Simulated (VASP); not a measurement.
Calculation: PBE GGA, VASP's PBE PAW potentials (set 64) (plane waves; VASP).

A VASP calculation is set up with these files.

### INCAR
```
! general
SYSTEM   =  GaIn31P32
PREC     =  Normal
ENCUT    =  400
LREAL    =  Auto
LASPH    =  .True.
ISYM     =  0
NELECT   =  254.0

! electronic loop
EDIFF    =  1E-5
NELM     =  100
NELMIN   =  4
ALGO     =  Fast
LMAXMIX  =  4

! smearing
ISMEAR   =  0
SIGMA    =  0.05

! functional
GGA      =  PE

! ions
IBRION   =  2
NSW      =  60
ISIF     =  2
EDIFFG   =  -0.03

! output
LWAVE    =  .False.
LCHARG   =  .False.
```

File POSCAR:
```
GaIn31P32
1
   11.9995217336     0.0000000000     0.0000000000
    0.0000000000    11.9995217336    -0.0000000000
   -0.0000000000    -0.0000000000    11.9995217336
In P Ga
31 32 1
Direct
  0.5000000000   0.0000000000   0.0000000000
  0.7500000000   0.2500000000   0.0000000000
  0.7500000000   0.0000000000   0.2500000000
  0.0000000000   0.0000000000   0.0000000000
  0.2500000000   0.2500000000   0.0000000000
  0.5000000000   0.5000000000   0.0000000000
  0.7500000000   0.7500000000   0.0000000000
  0.2500000000   0.0000000000   0.2500000000
  0.5000000000   0.2500000000   0.2500000000
  0.7500000000   0.5000000000   0.2500000000
  0.5000000000   0.0000000000   0.5000000000
  0.7500000000   0.2500000000   0.5000000000
  0.7500000000   0.0000000000   0.7500000000
  0.0000000000   0.5000000000   0.0000000000
  0.2500000000   0.7500000000   0.0000000000
  0.0000000000   0.2500000000   0.2500000000
  0.2500000000   0.5000000000   0.2500000000
  0.5000000000   0.7500000000   0.2500000000
  0.0000000000   0.0000000000   0.5000000000
  0.2500000000   0.2500000000   0.5000000000
  0.7500000000   0.7500000000   0.5000000000
  0.2500000000   0.0000000000   0.7500000000
  0.5000000000   0.2500000000   0.7500000000
  0.7500000000   0.5000000000   0.7500000000
  0.0000000000   0.7500000000   0.2500000000
  0.0000000000   0.5000000000   0.5000000000
  0.2500000000   0.7500000000   0.5000000000
  0.0000000000   0.2500000000   0.7500000000
  0.2500000000   0.5000000000   0.7500000000
  0.5000000000   0.7500000000   0.7500000000
  0.0000000000   0.7500000000   0.7500000000
  0.6250000000   0.1250000000   0.1250000000
  0.8750000000   0.3750000000   0.1250000000
  0.8750000000   0.1250000000   0.3750000000
  0.1250000000   0.1250000000   0.1250000000
  0.3750000000   0.3750000000   0.1250000000
  0.6250000000   0.6250000000   0.1250000000
  0.8750000000   0.8750000000   0.1250000000
  0.3750000000   0.1250000000   0.3750000000
  0.6253970000   0.3789800000   0.3783840000
  0.8750000000   0.6250000000   0.3750000000
  0.6250000000   0.1250000000   0.6250000000
  0.8750000000   0.3750000000   0.6250000000
  0.8750000000   0.1250000000   0.8750000000
  0.1250000000   0.6250000000   0.1250000000
  0.3750000000   0.8750000000   0.1250000000
  0.1250000000   0.3750000000   0.3750000000
  0.3759010000   0.6266260000   0.3753440000
  0.6250000000   0.8750000000   0.3750000000
  0.1250000000   0.1250000000   0.6250000000
  0.3760340000   0.3789900000   0.6264110000
  0.6229730000   0.6215120000   0.6264810000
  0.8750000000   0.8750000000   0.6250000000
  0.3750000000   0.1250000000   0.8750000000
  0.6250000000   0.3750000000   0.8750000000
  0.8750000000   0.6250000000   0.8750000000
  0.1250000000   0.8750000000   0.3750000000
  0.1250000000   0.6250000000   0.6250000000
  0.3750000000   0.8750000000   0.6250000000
  0.1250000000   0.3750000000   0.8750000000
  0.3750000000   0.6250000000   0.8750000000
  0.6250000000   0.8750000000   0.8750000000
  0.1250000000   0.8750000000   0.8750000000
  0.4995470000   0.4976530000   0.5032850000
```

**KPOINTS**
```
K-points
0
G
1 1 1
0 0 0
```

POTCAR, in this order: In P Ga (PBE.64 set). Program: vasp_gam.

Output

**OUTCAR**
```
 ion  position               nearest neighbor table
   1  0.500  0.000  0.000-  32 2.60  46 2.60  54 2.60  62 2.60
   2  0.750  0.250  0.000-  32 2.60  33 2.60  44 2.60  55 2.60
   3  0.750  0.000  0.250-  32 2.60  34 2.60  38 2.60  49 2.60
   4  0.000  0.000  0.000-  35 2.60  38 2.60  44 2.60  63 2.60
   5  0.250  0.250  0.000-  35 2.60  36 2.60  54 2.60  60 2.60
   6  0.500  0.500  0.000-  36 2.60  37 2.60  55 2.60  61 2.60
   7  0.750  0.750  0.000-  37 2.60  38 2.60  56 2.60  62 2.60
   8  0.250  0.000  0.250-  35 2.60  39 2.60  46 2.60  57 2.60
   9  0.500  0.250  0.250-  32 2.60  36 2.60  39 2.60  40 2.65
  10  0.750  0.500  0.250-  40 2.59  37 2.60  33 2.60  41 2.60
  11  0.500  0.000  0.500-  39 2.60  42 2.60  49 2.60  59 2.60
  12  0.750  0.250  0.500-  34 2.60  42 2.60  43 2.60  40 2.60
  13  0.750  0.000  0.750-  42 2.60  44 2.60  53 2.60  62 2.60
  14  0.000  0.500  0.000-  33 2.60  45 2.60  56 2.60  60 2.60
  15  0.250  0.750  0.000-  45 2.60  46 2.60  61 2.60  63 2.60
  16  0.000  0.250  0.250-  33 2.60  34 2.60  35 2.60  47 2.60
  17  0.250  0.500  0.250-  36 2.60  45 2.60  47 2.60  48 2.62
  18  0.500  0.750  0.250-  48 2.58  46 2.60  37 2.60  49 2.60
  19  0.000  0.000  0.500-  34 2.60  50 2.60  53 2.60  57 2.60
  20  0.250  0.250  0.500-  39 2.60  47 2.60  50 2.60  51 2.64
  21  0.750  0.750  0.500-  41 2.60  49 2.60  53 2.60  52 2.65
  22  0.250  0.000  0.750-  50 2.60  54 2.60  59 2.60  63 2.60
  23  0.500  0.250  0.750-  42 2.60  54 2.60  55 2.60  51 2.61
  24  0.750  0.500  0.750-  52 2.58  43 2.60  55 2.60  56 2.60
...
```

### OSZICAR
```
       N       E                     dE             d eps       ncg     rms          rms(c)
DAV:   1     0.152218187385E+04    0.15222E+04   -0.87314E+04   320   0.109E+03
DAV:   2    -0.928571625805E+02   -0.16150E+04   -0.15443E+04   408   0.194E+02
DAV:   3    -0.275907947085E+03   -0.18305E+03   -0.18027E+03   392   0.688E+01
DAV:   4    -0.282182699918E+03   -0.62748E+01   -0.62361E+01   376   0.145E+01
DAV:   5    -0.282365911097E+03   -0.18321E+00   -0.18289E+00   448   0.257E+00    0.300E+01
RMM:   6    -0.271303404350E+03    0.11063E+02   -0.21527E+01   320   0.591E+00    0.174E+01
RMM:   7    -0.270522758570E+03    0.78065E+00   -0.27073E+01   320   0.634E+00    0.559E+00
RMM:   8    -0.270118708838E+03    0.40405E+00   -0.56096E+00   320   0.365E+00    0.223E+00
RMM:   9    -0.270067036586E+03    0.51672E-01   -0.71531E-01   324   0.150E+00    0.114E+00
RMM:  10    -0.270061401177E+03    0.56354E-02   -0.11196E-01   341   0.582E-01    0.465E-01
RMM:  11    -0.270067954426E+03   -0.65532E-02   -0.97231E-02   320   0.476E-01    0.494E-01
RMM:  12    -0.270063076715E+03    0.48777E-02   -0.13079E-02   320   0.234E-01    0.219E-01
RMM:  13    -0.270062814829E+03    0.26189E-03   -0.67728E-03   321   0.132E-01    0.118E-01
RMM:  14    -0.270063107679E+03   -0.29285E-03   -0.23704E-03   345   0.709E-02    0.522E-02
RMM:  15    -0.270063066879E+03    0.40800E-04   -0.23800E-04   344   0.294E-02    0.471E-02
RMM:  16    -0.270063022602E+03    0.44277E-04   -0.95986E-05   301   0.159E-02    0.183E-02
RMM:  17    -0.270063013801E+03    0.88010E-05   -0.47079E-05   262   0.103E-02
   1 F= -.27006301E+03 E0= -.27002468E+03  d E =-.270063E+03
       N       E                     dE             d eps       ncg     rms          rms(c)
DAV:   1    -0.270174970994E+03   -0.11195E+00   -0.40792E+00   368   0.325E+00    0.103E+00
RMM:   2    -0.270196140189E+03   -0.21169E-01   -0.24275E-01   320   0.955E-01    0.239E-01
RMM:   3    -0.270199603202E+03   -0.34630E-02   -0.41360E-02   323   0.436E-01    0.200E-01
RMM:   4    -0.270199952499E+03   -0.34930E-03   -0.82091E-03   358   0.195E-01    0.163E-01
RMM:   5    -0.270199938537E+03    0.13962E-04   -0.26629E-03   320   0.906E-02    0.742E-02
RMM:   6    -0.270199896813E+03    0.41724E-04   -0.54757E-04   324   0.448E-02    0.220E-02
RMM:   7    -0.270199904973E+03   -0.81593E-05   -0.16632E-04   319   0.202E-02    0.204E-02
RMM:   8    -0.270199908997E+03   -0.40241E-05   -0.22103E-05   210   0.844E-03
   2 F= -.27019991E+03 E0= -.27016146E+03  d E =-.136895E+00
       N       E                     dE             d eps       ncg     rms          rms(c)
DAV:   1    -0.270230506006E+03   -0.30601E-01   -0.78721E+00   336   0.443E+00    0.157E+00
RMM:   2    -0.270270898927E+03   -0.40393E-01   -0.46634E-01   320   0.132E+00    0.344E-01
RMM:   3    -0.270277252056E+03   -0.63531E-02   -0.78967E-02   323   0.602E-01    0.303E-01
RMM:   4    -0.270277828124E+03   -0.57607E-03   -0.15236E-02   356   0.269E-01    0.236E-01
RMM:   5    -0.270277802486E+03    0.25637E-04   -0.47110E-03   320   0.125E-01    0.100E-01
RMM:   6    -0.270277739867E+03    0.62619E-04   -0.96322E-04   328   0.620E-02    0.378E-02
RMM:   7    -0.270277755702E+03   -0.15834E-04   -0.26522E-04   321   0.276E-02    0.361E-02
RMM:   8    -0.270277759149E+03   -0.34474E-05   -0.33099E-05   232   0.116E-02
   3 F= -.27027776E+03 E0= -.27023925E+03  d E =-.214745E+00
       N       E                     dE             d eps       ncg     rms          rms(c)
DAV:   1    -0.270309359825E+03   -0.31604E-01   -0.93844E-01   368   0.164E+00    0.573E-01
RMM:   2    -0.270314663220E+03   -0.53034E-02   -0.69881E-02   320   0.524E-01    0.144E-01
RMM:   3    -0.270315895554E+03   -0.12323E-02   -0.14919E-02   347   0.245E-01    0.124E-01
RMM:   4    -0.270315760500E+03    0.13505E-03   -0.18093E-03   322   0.990E-02    0.627E-02
RMM:   5    -0.270315769074E+03   -0.85737E-05   -0.70683E-04   320   0.540E-02    0.218E-02
RMM:   6    -0.270315764547E+03    0.45269E-05   -0.16997E-04   334   0.264E-02    0.150E-02
RMM:   7    -0.270315769856E+03   -0.53092E-05   -0.52484E-05   255   0.130E-02
   4 F= -.27031577E+03 E0= -.27027723E+03  d E =-.380107E-01
       N       E                     dE             d eps       ncg     rms          rms(c)
DAV:   1    -0.270322214562E+03   -0.64500E-02   -0.92669E-01   352   0.163E+00    0.573E-01
RMM:   2    -0.270327441572E+03   -0.52270E-02   -0.68871E-02   320   0.518E-01    0.145E-01
RMM:   3    -0.270328665421E+03   -0.12238E-02   -0.14840E-02   346   0.242E-01    0.125E-01
RMM:   4    -0.270328532550E+03    0.13287E-03   -0.18132E-03   322   0.981E-02    0.635E-02
RMM:   5    -0.270328542213E+03   -0.96633E-05   -0.70864E-04   320   0.536E-02    0.218E-02
RMM:   6    -0.270328536961E+03    0.52524E-05   -0.16943E-04   334   0.262E-02    0.148E-02
RMM:   7    -0.270328542322E+03   -0.53614E-05   -0.54583E-05   258   0.131E-02
   5 F= -.27032854E+03 E0= -.27028998E+03  d E =-.507832E-01
       N       E                     dE             d eps       ncg     rms          rms(c)
DAV:   1    -0.270334303937E+03   -0.57670E-02   -0.47971E-01   368   0.120E+00    0.413E-01
RMM:   2    -0.270337135767E+03   -0.28318E-02   -0.33761E-02   320   0.380E-01    0.919E-02
RMM:   3    -0.270337733849E+03   -0.59808E-03   -0.65771E-03   335   0.179E-01    0.879E-02
RMM:   4    -0.270337716485E+03    0.17363E-04   -0.89315E-04   327   0.757E-02    0.588E-02
RMM:   5    -0.270337703390E+03    0.13096E-04   -0.46814E-04   321   0.416E-02    0.153E-02
RMM:   6    -0.270337697727E+03    0.56630E-05   -0.70206E-05   302   0.196E-02
   6 F= -.27033770E+03 E0= -.27029913E+03  d E =-.915540E-02
       N       E                     dE             d eps       ncg     rms          rms(c)
DAV:   1    -0.270338037131E+03   -0.33374E-03   -0.10173E-01   368   0.554E-01    0.190E-01
RMM:   2    -0.270338668359E+03   -0.63123E-03   -0.73944E-03   320   0.178E-01    0.420E-02
RMM:   3    -0.270338787747E+03   -0.11939E-03   -0.13603E-03   331   0.831E-02    0.412E-02
RMM:   4    -0.270338783765E+03    0.39823E-05   -0.20424E-04   332   0.358E-02    0.267E-02
RMM:   5    -0.270338781895E+03    0.18699E-05   -0.83329E-05   315   0.184E-02
   7 F= -.27033878E+03 E0= -.27030022E+03  d E =-.102396E-01
       N       E                     dE             d eps       ncg     rms          rms(c)
DAV:   1    -0.270339899794E+03   -0.11160E-02   -0.74788E-02   352   0.480E-01    0.172E-01
RMM:   2    -0.270340372055E+03   -0.47226E-03   -0.57085E-03   320   0.157E-01    0.391E-02
RMM:   3    -0.270340470197E+03   -0.98142E-04   -0.11065E-03   333   0.736E-02    0.347E-02
RMM:   4    -0.270340465854E+03    0.43430E-05   -0.15688E-04   326   0.315E-02    0.190E-02
RMM:   5    -0.270340466396E+03   -0.54219E-06   -0.56441E-05   306   0.163E-02
   8 F= -.27034047E+03 E0= -.27030190E+03  d E =-.168450E-02
```

OUTCAR:
```
------------------------ aborting loop because EDIFF is reached ----------------------------------------
  FORCE on cell =-STRESS in cart. coord.  units (eV):
  Direction    XX          YY          ZZ          XY          YZ          ZX
  --------------------------------------------------------------------------------------
  Total      -21.7707783    -21.7077728    -21.6775471     -0.0744240     -0.0267020      0.0196350
  in kB      -20.1879736    -20.1295488    -20.1015206     -0.0690132     -0.0247607      0.0182074
  external PRESSURE =     -20.1396810 kB  Pullay stress =       0.0000000 kB
  volume of cell :     1727.79
      direct lattice vectors                 reciprocal lattice vectors
    11.999521734  0.000000000  0.000000000     0.083336655  0.000000000  0.000000000
     0.000000000 11.999521734  0.000000000     0.000000000  0.083336655  0.000000000
     0.000000000  0.000000000 11.999521734     0.000000000  0.000000000  0.083336655
  FREE ENERGIE OF THE ION-ELECTRON SYSTEM (eV)
  ---------------------------------------------------
  free  energy   TOTEN  =      -270.3404663959 eV

  energy  without entropy=     -270.2633373133  energy(sigma->0) =     -270.30190185

 reached required accuracy - stopping structural energy minimisation
```
(Selected blocks of OUTCAR.)

CONTCAR:
```
GaIn31P32
   1.00000000000000
    11.9995217336000000    0.0000000000000000    0.0000000000000000
     0.0000000000000000   11.9995217336000000    0.0000000000000000
     0.0000000000000000    0.0000000000000000   11.9995217336000000
  In              P               Ga
    31    32     1
Direct
     0.5000174808045258    0.0003305146213686    0.0000744691920121
     0.7500377057550750    0.2497617218711547    0.0003324614707756
     0.7499679394123528    0.9998929612700650    0.2502157433153510
     0.9999786969789355    0.9999106869228114    0.9999572065619865
     0.2502896290714325    0.2501571234440106    0.0003157650293275
     0.4998631108750866    0.4997853999556961    0.0002200948242332
     0.7498654054466295    0.7499302741390096    0.9999804279535938
     0.2502866978993811    0.0003881725432400    0.2502639192784259
     0.5005727891958446    0.2525817194441488    0.2524838406899677
     0.7478360509037068    0.4998963543027089    0.2524213704156914
     0.4999024876431362    0.0000612670543377    0.4998787559065151
     0.7478189734681467    0.2523240943036679    0.4998152325373581
     0.7498659934962294    0.9999450970464017    0.7499257456132907
     0.9998425380233765    0.4999150819391056    0.0002804443714976
     0.2498383435681420    0.7501493724830895    0.0003157041026717
     0.0002246699971495    0.2501903226152518    0.2501923172801196
     0.2524418899621053    0.5005353904341648    0.2524161701411576
     0.4997343478712457    0.7479132200850712    0.2522330397382375
     0.9997945457178810    0.0001197358134085    0.5000425599877758
     0.2522576583170505    0.2524195304143435    0.5005387475351986
     0.7475907568681959    0.7475865958433459    0.5007365420373338
     0.2500507557450008    0.0000053623402585    0.7499954577888421
     0.4997455097354384    0.2522226481736542    0.7478664912026697
     0.7479183646214299    0.5001290174075284    0.7480963623768093
     0.9999709544387807    0.7500095537817202    0.2501545992112457
     0.0000514021439443    0.4999514633591516    0.4998144825716364
     0.2522090426228663    0.7478965931139641    0.4996127901255504
     0.0001313048708696    0.2498363817852917    0.7499801921229481
     0.2518175037228118    0.5000702882007768    0.7482020077179706
     0.5002200542187015    0.7478304109199818    0.7479822022037533
     0.9998687526527659    0.7501193701933406    0.7498373560122046
     0.6246314586572185    0.1260800083947602    0.1263672801635115
     0.8738574270311746    0.3753193766625395    0.1263264223550216
     0.8738972245303921    0.1262237710510246    0.3753385545609201
     0.1249641678257496    0.1249752537267375    0.1249772904666109
     0.3751262189421485    0.3750722492329689    0.1256389455566476
     0.6249443399914772    0.6249347178864116    0.1251915619579104
     0.8750084491915182    0.8750253342498138    0.1249739486657367
     0.3752428114140870    0.1256579761877228    0.3752139220821681
     0.6176938647434455    0.3826042119491211    0.3826740659547166
     0.8747344721996506    0.6252144460057327    0.3753585704605225
     0.6249249895417129    0.1251818343482808    0.6249427289230001
     0.8750290465112903    0.3750223765134539    0.6250796955960404
     0.8750206610477473    0.1249008809860713    0.8750535680531494
     0.1260196686641861    0.6246161333162120    0.1262331863301527
     0.3753827755241603    0.8740990201071966    0.1262037656168083
     0.1255299265613984    0.3751558240201637    0.3750856489015568
     0.3824174734817083    0.6178426912333280    0.3824198549773892
     0.6251188059650058    0.8746736763255090    0.3753706591656689
     0.1261181541568608    0.1259847806995577    0.6246541785336744
     0.3819438803290094    0.3824379172967887    0.6182804775321686
     0.6176573249918456    0.6175723810722143    0.6182508527823245
     0.8738185172427257    0.8739998254769543    0.6246818226972354
     0.3752921471468869    0.1261547989891978    0.8739415642122209
     0.6250481397957918    0.3748294605113490    0.8752212638567213
     0.8740201928106992    0.6247277944212548    0.8740064170965826
     0.1261016778427419    0.8741192552690989    0.3753438122025811
     0.1250429538952907    0.6251560939439161    0.6247917322275508
     0.3750461359871780    0.8748654842707413    0.6249847610707808
     0.1259984446996515    0.3752307018981740    0.8741580441158335
     0.3749358514836283    0.6251066746275038    0.8752867796248518
     0.6246158051639875    0.8740317238098382    0.8740307496229628
     0.1249426014102706    0.8750436156656454    0.8750235353865395
     0.4997150351711194    0.5000349840286519    0.5006168399342777
```

The cell is charged, with a uniform compensating background. The supercell is sampled at Γ alone, which is coarse: total energies, pressure and levels can be off, energies of defects by several tenths of an eV.

The cell is a supercell with a defect, built from InP (zinc blende): Ga_In, charge +2. Ga has as many valence electrons as In, so this charge is no true charge state of the defect: the two missing electrons leave holes at the top of the valence band, shared among three nearly degenerate levels. The run is not spin-polarised, so no state with unpaired spins was tried.
